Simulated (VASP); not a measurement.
## FeNi3 (Awaruite): the relaxed cell at several levels of theory

How much does the relaxed cell of FeNi3 (Awaruite) depend on the functional? The starting structure is a measured crystal structure from the Crystallography Open Database. The first relaxation on each setting starts from this cell expanded by 3 % in volume.

Main program and level: VASP 6.6.1; Kohn-Sham DFT with plane waves and PAW; PBEsol, LDA, PBE, PBEsol + D3(BJ), r2SCAN, r2SCAN + rVV10, rev-vdW-DF2 and RPBE.

## 1. The starting structure

Symmetry: Pm-3m, No. 221, cubic system. The conventional cell has a = 3.545 Å, b = 3.545 Å, c = 3.545 Å, α = 90.00°, β = 90.00°, γ = 90.00°. Ni has 8 Ni at 2.51 Å and 4 Fe at 2.51 Å nearest. Nearest to Fe lie 12 Ni at 2.51 Å. Farther neighbours are not listed.

As a file:

```
Ni Fe
1.0
     3.54500    0.00000    0.00000
     0.00000    3.54500    0.00000
     0.00000    0.00000    3.54500
Ni Fe
3 1
Direct
  0.50000 0.50000 0.00000
  0.50000 0.00000 0.50000
  0.00000 0.50000 0.50000
  0.00000 0.00000 0.00000
```

## 2. Relaxation with PBEsol

PBEsol restores the gradient expansion of exchange and is tuned for the cells of solids. This run starts from the cell of an earlier relaxation, which isn't shown; the restart sets up the plane waves anew.

File INCAR:

```
SYSTEM = FeNi3
PREC = Accurate
ENCUT = 450
EDIFF = 1E-06
NELM = 100
ISMEAR = 1
SIGMA = 0.15
LREAL = .FALSE.
ALGO = Normal
GGA = PS
NBANDS = 31
ISPIN = 2
MAGMOM = 1 1 1 3
LASPH = .TRUE.
LMAXMIX = 4
LORBIT = 11
LWAVE = .FALSE.
LCHARG = .FALSE.
KPAR = 8
IBRION = 2
NSW = 50
ISIF = 3
EDIFFG = -0.006
```

File POSCAR:

```
FeNi3
1.0
    3.4870181368      0.0000000000      0.0000000000
    0.0000000000      3.4870181368      0.0000000000
    0.0000000000      0.0000000000      3.4870181368
Ni Fe
3 1
Direct
    0.5000000000      0.5000000000      0.0000000000
    0.5000000000      0.0000000000      0.5000000000
    0.0000000000      0.5000000000      0.5000000000
    0.0000000000      0.0000000000      0.0000000000
```

File KPOINTS:

```
Automatic mesh
0
Gamma
10 10 10
0 0 0
```

PAW data sets: Ni and Fe (PBE family, release 64).

Launch:

```sh
mpirun -np 8 vasp_std
```

What it wrote:

```text
[banner, memory and clock lines left out]
running    8 mpi-ranks, on    1 nodes
 distrk:  each k-point on    1 cores,    8 groups
 distr:  one band on    1 cores,    1 groups

 POSCAR found type information on POSCAR NiFe
 POSCAR found :  2 types and       4 ions
|                                                                             |
|           W    W    AA    RRRRR   N    N  II  N    N   GGGG   !!!           |
|           W    W   A  A   R    R  NN   N  II  NN   N  G    G  !!!           |
|           W    W  A    A  R    R  N N  N  II  N N  N  G       !!!           |
|           W WW W  AAAAAA  RRRRR   N  N N  II  N  N N  G  GGG   !            |
|           WW  WW  A    A  R   R   N   NN  II  N   NN  G    G                |
|           W    W  A    A  R    R  N    N  II  N    N   GGGG   !!!           |
|                                                                             |
|     For optimal performance we recommend to set                             |
|       NCORE = 2 up to number-of-cores-per-socket                            |
|     NCORE specifies how many cores store one orbital (NPAR=cpu/NCORE).      |
|     This setting can greatly improve the performance of VASP for DFT.       |
|     The default, NCORE=1 might be grossly inefficient on modern             |
|     multi-core architectures or massively parallel machines. Do your        |
|     Unfortunately you need to use the default for GW and RPA                |
|     calculations (for HF NCORE is supported but not extensively tested      |
|     yet).                                                                   |
|                                                                             |

|                                                                             |
|               ----> ADVICE to this user running VASP <----                  |
|                                                                             |
|     You enforced a specific xc type in the INCAR file but a different       |
|     [... a line on the potential file left out ...]
|     I HOPE YOU KNOW WHAT YOU ARE DOING!                                     |
|                                                                             |

 LDA part: xc-table for (Slater+PW92), standard interpolation
 POSCAR, INCAR and KPOINTS ok, starting setup
 FFT: planning ... GRIDC
 FFT: planning ... GRID_SOFT
 FFT: planning ... GRID
 WAVECAR not read
 entering main loop
       N       E                     dE             d eps       ncg     rms          rms(c)
DAV:   1     0.224997483688E+03    0.22500E+03   -0.15402E+04  7448   0.159E+03
DAV:   2    -0.178467578316E+02   -0.24284E+03   -0.22779E+03  6944   0.301E+02
DAV:   3    -0.322849242714E+02   -0.14438E+02   -0.13803E+02  7714   0.979E+01
DAV:   4    -0.324786588373E+02   -0.19373E+00   -0.19358E+00  8099   0.121E+01
DAV:   5    -0.324848804224E+02   -0.62216E-02   -0.62213E-02 10085   0.172E+00    0.229E+01
DAV:   6    -0.285627967733E+02    0.39221E+01   -0.25927E+01  7644   0.806E+01    0.127E+01
DAV:   7    -0.277200345073E+02    0.84276E+00   -0.36317E+00  7897   0.288E+01    0.608E+00
DAV:   8    -0.277663510085E+02   -0.46317E-01   -0.28305E-01  9593   0.114E+01    0.466E+00
DAV:   9    -0.276858713536E+02    0.80480E-01   -0.29682E-01  8653   0.138E+01    0.332E+00
DAV:  10    -0.276491203286E+02    0.36751E-01   -0.34148E-02 10057   0.350E+00    0.601E-01
DAV:  11    -0.276473380518E+02    0.17823E-02   -0.29165E-03 10012   0.595E-01    0.196E-01
DAV:  12    -0.276471931781E+02    0.14487E-03   -0.45034E-04 10137   0.378E-01    0.545E-02
DAV:  13    -0.276472076263E+02   -0.14448E-04   -0.83205E-05  7989   0.835E-02    0.284E-02
DAV:  14    -0.276472036103E+02    0.40160E-05   -0.62065E-06  8076   0.399E-02    0.201E-02
DAV:  15    -0.276472021809E+02    0.14294E-05   -0.55345E-06  6321   0.461E-02    0.644E-03
DAV:  16    -0.276472021446E+02    0.36358E-07   -0.99013E-07  4456   0.144E-02
   1 F= -.27647202E+02 E0= -.27647582E+02  d E =-.276472E+02  mag=     4.6863
 curvature:   0.00 expect dE= 0.000E+00 dE for cont linesearch  0.000E+00
 trial: gam= 0.00000 g(F)=  0.000E+00 g(S)=  0.619E-04 ort = 0.000E+00 (trialstep = 0.100E+01)
 search vector abs. value=  0.619E-04
 bond charge predicted
       N       E                     dE             d eps       ncg     rms          rms(c)
DAV:   1    -0.276486920447E+02   -0.14899E-02   -0.12575E-02  7448   0.156E+00    0.398E-01
DAV:   2    -0.276544812648E+02   -0.57892E-02   -0.23523E-02  8299   0.341E+00    0.128E+00
DAV:   3    -0.276474237726E+02    0.70575E-02   -0.16224E-02  8269   0.318E+00    0.250E-01
DAV:   4    -0.276472100118E+02    0.21376E-03   -0.51251E-04  8580   0.417E-01    0.651E-02
DAV:   5    -0.276471959082E+02    0.14104E-04   -0.72230E-05  8950   0.789E-02    0.283E-02
DAV:   6    -0.276471845732E+02    0.11335E-04   -0.55896E-06  8997   0.228E-02    0.620E-03
DAV:   7    -0.276471844221E+02    0.15109E-06   -0.96365E-07  4582   0.924E-03
   2 F= -.27647184E+02 E0= -.27647573E+02  d E =0.177225E-04  mag=     4.6848
 trial-energy change:    0.000018  1 .order    0.000010   -0.000062    0.000082
 step:   0.3566(harm=  0.4304)  dis= 0.00000  next Energy=   -27.647213 (dE=-0.107E-04)
 bond charge predicted
       N       E                     dE             d eps       ncg     rms          rms(c)
DAV:   1    -0.276478449560E+02   -0.66038E-03   -0.51969E-03  7385   0.101E+00    0.258E-01
DAV:   2    -0.276503503800E+02   -0.25054E-02   -0.10480E-02  8273   0.222E+00    0.859E-01
DAV:   3    -0.276473132972E+02    0.30371E-02   -0.76270E-03  8246   0.207E+00    0.162E-01
DAV:   4    -0.276472226813E+02    0.90616E-04   -0.21390E-04  8710   0.265E-01    0.443E-02
DAV:   5    -0.276472157887E+02    0.68926E-05   -0.30278E-05  9193   0.529E-02    0.195E-02
DAV:   6    -0.276472104012E+02    0.53876E-05   -0.22991E-06  6139   0.166E-02    0.408E-03
DAV:   7    -0.276472105730E+02   -0.17188E-06   -0.77260E-07  3988   0.719E-03
   3 F= -.27647211E+02 E0= -.27647594E+02  d E =-.842846E-05  mag=     4.6857
 curvature:  -0.21 expect dE=-0.576E-06 dE for cont linesearch -0.576E-06
 trial: gam= 0.00000 g(F)=  0.141E-64 g(S)=  0.272E-05 ort =-0.130E-04 (trialstep = 0.871E+00)
 search vector abs. value=  0.272E-05
 reached required accuracy - stopping structural energy minimisation
```

Run time: 16 s. Hardware: 8 MPI ranks of Intel Xeon 6975P-C (Granite Rapids), shared host; peak memory 1.7 GiB; 1.8 min of CPU time.

The logs omit lines about the potential files and the build; timing stands in the text.

OUTCAR, selected parts (step 2):

```text
ion  position               nearest neighbor table
   1  0.500  0.500  0.000-   2 2.47   3 2.47   4 2.47   2 2.47   3 2.47   2 2.47   4 2.47   2 2.47
                             3 2.47   4 2.47   3 2.47   4 2.47
   2  0.500  0.000  0.500-   1 2.47   3 2.47   4 2.47   1 2.47   4 2.47   1 2.47   3 2.47   1 2.47
                             3 2.47   4 2.47   4 2.47   3 2.47
   3  0.000  0.500  0.500-   1 2.47   2 2.47   4 2.47   1 2.47   4 2.47   2 2.47   4 2.47   4 2.47
                             1 2.47   2 2.47   1 2.47   2 2.47
   4  0.000  0.000  0.000-   1 2.47   2 2.47   3 2.47   2 2.47   3 2.47   1 2.47   3 2.47   3 2.47
                             1 2.47   2 2.47   2 2.47   1 2.47

  LATTYP: Found a simple cubic cell.
 ALAT       =     3.4870181368

 Subroutine GETGRP returns: Found 48 space group operations
 (whereof 48 operations were pure point group operations)

The static configuration has the point symmetry O_h .

 Found     56 irreducible k-points:

   k-points           NKPTS =     56   k-points in BZ     NKDIM =     56   number of bands    NBANDS=     31

   dimension x,y,z NGX =    24 NGY =   24 NGZ =   24
   dimension x,y,z NGXF=    48 NGYF=   48 NGZF=   48

   ENCUT  =  450.0 eV  33.07 Ry    5.75 a.u.   6.03  6.03  6.03*2*pi/ulx,y,z

   NELECT =      38.0000    total number of electrons

 k-points in reciprocal lattice and weights: Automatic mesh
   0.00000000  0.00000000  0.00000000       0.001
   0.10000000  0.00000000  0.00000000       0.006
   0.20000000  0.00000000  0.00000000       0.006
   0.30000000  0.00000000  0.00000000       0.006
   0.40000000  0.00000000  0.00000000       0.006
   0.50000000  0.00000000  0.00000000       0.003
   0.10000000  0.10000000  0.00000000       0.012
   0.20000000  0.10000000  0.00000000       0.024
   0.30000000  0.10000000  0.00000000       0.024
[...]
0.50000000  0.50000000  0.40000000       0.006
   0.50000000  0.50000000  0.50000000       0.001

 average (electrostatic) potential at core
       1 -82.2055       2 -82.2055       3 -82.2055       4 -40.6062

 E-fermi :   9.0455

 spin component 1
 k-point     1 :       0.0000    0.0000    0.0000
  band No.  band energies     occupation
    ...
     17       8.4157      1.00000
     18       8.4157      1.00000
     19       8.4650      1.00000
     20       8.4650      1.00000
     21       8.4650      1.00000
     22      11.2839     -0.00000
     23      11.2839     -0.00000
     24      11.2839     -0.00000
     25      18.3313      0.00000
     26      18.3313      0.00000
    ...

 k-point     2 :       0.1000    0.0000    0.0000
  band No.  band energies     occupation
    ...
     17       8.2352      1.00000
     18       8.3721      1.00000
     19       8.3721      1.00000
     20       8.4158      1.00000
     21       8.4651      1.00000
     22      10.6266     -0.00000
     23      11.7171     -0.00000
     24      11.7171     -0.00000
     25      18.3596      0.00000
     26      18.5844      0.00000
    ...

 k-point     3 :       0.2000    0.0000    0.0000
  band No.  band energies     occupation
    ...
     17       8.1695      1.00000
     18       8.1695      1.00000
     19       8.1819      1.00000
     20       8.4161      1.00000
     21       8.4654      1.00000
     22       9.2676     -0.02850
     23      12.7029      0.00000
     24      12.7029      0.00000
     25      18.4495      0.00000
     26      18.6888      0.00000
    ...

 k-point     4 :       0.3000    0.0000    0.0000
  band No.  band energies     occupation
    ...
     18       7.8785      1.00000
     19       7.9808      1.00000
     20       8.1057      1.00000
     21       8.4163      1.00000
     22       8.4657      1.00000
     23      13.9381      0.00000
     24      13.9381      0.00000
     25      18.6130      0.00000
     26      18.8146      0.00000
     27      20.0218      0.00000
    ...

 k-point     5 :       0.4000    0.0000    0.0000
  band No.  band energies     occupation
    ...
     18       7.5481      1.00000
     19       7.6664      1.00000
     20       8.0256      1.00000
     21       8.4166      1.00000
     22       8.4661      1.00000
     23      15.3206      0.00000
     24      15.3206      0.00000
     25      18.3871      0.00000
     26      18.3871      0.00000
     27      18.8473      0.00000
    ...

 k-point     6 :       0.5000    0.0000    0.0000
  band No.  band energies     occupation
    ...
     18       7.4609      1.00000
     19       7.6750      1.00000
     20       7.9855      1.00000
     21       8.4167      1.00000
     22       8.4662      1.00000
     23      16.8012      0.00000
     24      16.8012      0.00000
     25      16.8215      0.00000
     26      16.8215      0.00000
     27      19.0116      0.00000
    ...

  Total        0.0086734      0.0086734      0.0086734      0.0000000      0.0000000     -0.0000000
  in kB        0.3279205      0.3279205      0.3279205      0.0000000      0.0000000     -0.0000000
  external PRESSURE =       0.3279205 kB  Pullay stress =       0.0000000 kB

  energy-cutoff  :      450.00
  volume of cell :       42.38
      direct lattice vectors                 reciprocal lattice vectors
     3.486397863 -0.000000000  0.000000000     0.286828996 -0.000000000  0.000000000
     0.000000000  3.486397863  0.000000000     0.000000000  0.286828996  0.000000000
    -0.000000000 -0.000000000  3.486397863    -0.000000000 -0.000000000  0.286828996

 POSITION                                       TOTAL-FORCE (eV/Angst)
 -----------------------------------------------------------------------------------
      1.74320      1.74320      0.00000         0.000000      0.000000      0.000000
      1.74320     -0.00000      1.74320         0.000000     -0.000000      0.000000
      0.00000      1.74320      1.74320        -0.000000     -0.000000      0.000000
      0.00000      0.00000      0.00000         0.000000      0.000000      0.000000
 -----------------------------------------------------------------------------------
    total drift:                                0.000000     -0.000000     -0.000000

  FREE ENERGIE OF THE ION-ELECTRON SYSTEM (eV)
  ---------------------------------------------------
  free  energy   TOTEN  =       -27.6472105730 eV

  energy  without entropy=      -27.6483616227  energy(sigma->0) =      -27.64759426

 reached required accuracy - stopping structural energy minimisation

 total charge
# of ion       s       p       d       tot
------------------------------------------
    1        0.528   0.561   8.344   9.432
    2        0.528   0.561   8.344   9.432
    3        0.528   0.561   8.344   9.432
    4        0.496   0.548   6.151   7.195
--------------------------------------------------
tot          2.080   2.231  31.182  35.492

 magnetization (x)
# of ion       s       p       d       tot
------------------------------------------
    1       -0.015  -0.041   0.670   0.614
    2       -0.015  -0.041   0.670   0.614
    3       -0.015  -0.041   0.670   0.614
    4        0.009   0.003   2.822   2.835
--------------------------------------------------
tot         -0.036  -0.119   4.831   4.676

[... 6 further parts left out ...]
```

The PAW data sets were made with PBE, which is usual practice but a small mismatch for other functionals. The run keeps the 48 symmetry operations of its start, so it cannot find a distortion of lower symmetry.

With PBEsol the relaxed cell holds 10.594 Å³ an atom, -4.88 % against the measured cell, with a = 3.486 Å.

## 3. Relaxation with LDA

LDA, the lowest rung, knows the local density alone. This run starts from the cell of an earlier relaxation, which isn't shown; the restart sets up the plane waves anew.

Changes to INCAR since step 2:

```diff
@@ -9,3 +9,3 @@
 ALGO = Normal
-GGA = PS
+GGA = CA
 NBANDS = 31
```

File POSCAR:

```
FeNi3
1.0
    3.4461546820      0.0000000000      0.0000000000
    0.0000000000      3.4461546820      0.0000000000
    0.0000000000      0.0000000000      3.4461546820
Ni Fe
3 1
Direct
    0.5000000000      0.5000000000      0.0000000000
    0.5000000000      0.0000000000      0.5000000000
    0.0000000000      0.5000000000      0.5000000000
    0.0000000000      0.0000000000      0.0000000000
```

KPOINTS is that of step 2.

PAW data sets: Ni and Fe (LDA family, release 64).

Launch:

```sh
mpirun -np 8 vasp_std
```

What it wrote:

```text
[banner, memory and clock lines left out]
running    8 mpi-ranks, on    1 nodes
[...]
[... a notice as in an earlier step ...]

 LDA part: xc-table for (Slater(with rela. corr.)+CA(PZ))
 , standard interpolation
 POSCAR, INCAR and KPOINTS ok, starting setup
[...]
entering main loop
       N       E                     dE             d eps       ncg     rms          rms(c)
DAV:   1     0.227076049068E+03    0.22708E+03   -0.15325E+04  7448   0.162E+03
DAV:   2    -0.182116160925E+02   -0.24529E+03   -0.23014E+03  6965   0.305E+02
DAV:   3    -0.334859093765E+02   -0.15274E+02   -0.14561E+02  7630   0.101E+02
DAV:   4    -0.337064866470E+02   -0.22058E+00   -0.22037E+00  8235   0.133E+01
[...]
DAV:  14    -0.291925417059E+02    0.18261E-05   -0.58297E-06  7721   0.312E-02    0.168E-02
DAV:  15    -0.291925404435E+02    0.12624E-05   -0.16673E-06  4850   0.262E-02    0.317E-03
DAV:  16    -0.291925404766E+02   -0.33094E-07   -0.55693E-07  4242   0.742E-03
[...]
DAV:   6    -0.291925157621E+02    0.15211E-04   -0.43235E-06  9356   0.279E-02    0.814E-03
DAV:   7    -0.291925157500E+02    0.12021E-07   -0.13309E-06  4857   0.135E-02
   2 F= -.29192516E+02 E0= -.29193812E+02  d E =0.247266E-04  mag=     4.5659
 trial-energy change:    0.000025  1 .order    0.000017   -0.000080    0.000114
 step:   0.3582(harm=  0.4120)  dis= 0.00000  next Energy=   -29.192554 (dE=-0.140E-04)
[...]
N       E                     dE             d eps       ncg     rms          rms(c)
DAV:   1    -0.291933621646E+02   -0.84640E-03   -0.67681E-03  7364   0.118E+00    0.298E-01
DAV:   2    -0.291974487622E+02   -0.40866E-02   -0.17114E-02  8650   0.273E+00    0.114E+00
DAV:   3    -0.291926968173E+02    0.47519E-02   -0.13086E-02  8527   0.256E+00    0.185E-01
DAV:   4    -0.291925692228E+02    0.12759E-03   -0.32191E-04  8831   0.322E-01    0.553E-02
DAV:   5    -0.291925606154E+02    0.86074E-05   -0.39769E-05  8868   0.592E-02    0.246E-02
DAV:   6    -0.291925531042E+02    0.75112E-05   -0.19771E-06  5904   0.228E-02    0.457E-03
DAV:   7    -0.291925531887E+02   -0.84445E-07   -0.18875E-06  5338   0.115E-02
   3 F= -.29192553E+02 E0= -.29193847E+02  d E =-.127121E-04  mag=     4.5668
[...]
reached required accuracy - stopping structural energy minimisation
```

Elapsed: 12 s, on 8 MPI ranks; peak memory 1.7 GiB; 82 s of CPU time.

OUTCAR, selected parts (step 3):

```text
  Total        0.0100137      0.0100137      0.0100137     -0.0000000     -0.0000000     -0.0000000
  in kB        0.3922541      0.3922541      0.3922541     -0.0000000     -0.0000000     -0.0000000
  external PRESSURE =       0.3922541 kB  Pullay stress =       0.0000000 kB

 POSITION                                       TOTAL-FORCE (eV/Angst)
 -----------------------------------------------------------------------------------
      1.72273      1.72273      0.00000        -0.000000      0.000000      0.000000
      1.72273     -0.00000      1.72273        -0.000000     -0.000000      0.000000
     -0.00000      1.72273      1.72273         0.000000     -0.000000      0.000000
      0.00000      0.00000      0.00000        -0.000000      0.000000      0.000000
 -----------------------------------------------------------------------------------
    total drift:                                0.000000     -0.000000     -0.000000

  FREE ENERGIE OF THE ION-ELECTRON SYSTEM (eV)
  ---------------------------------------------------
  free  energy   TOTEN  =       -29.1925531887 eV

  energy  without entropy=      -29.1964345241  energy(sigma->0) =      -29.19384697

 magnetization (x)
# of ion       s       p       d       tot
------------------------------------------
    1       -0.012  -0.032   0.648   0.605
    2       -0.012  -0.032   0.648   0.605
    3       -0.012  -0.032   0.648   0.605
    4        0.007   0.007   2.693   2.708
--------------------------------------------------
tot         -0.028  -0.088   4.639   4.522

[... 2 parts as in an earlier step ...]

[... 2 further parts left out ...]
[key lines of the parts left out:]
E-fermi :   9.4011
```

With LDA the relaxed cell holds 10.225 Å³ an atom, -8.19 % against the measured cell, with a = 3.445 Å. That is -3.48 % from PBEsol.

[end of part 1 of 3]

[Lines on the potential files, build, host, timing and source positions are cut from VASP's logs without a mark.]

[Logs are printed without paths, hosts, clocks, repeated set-up lines and the standing remarks that a program may print on its own settings, such as how far it seeks lower states.]

[Hosts, paths, dates, database ids (printed as entryN), source tags and the programs' standing remarks are cut or masked in the printed files.]
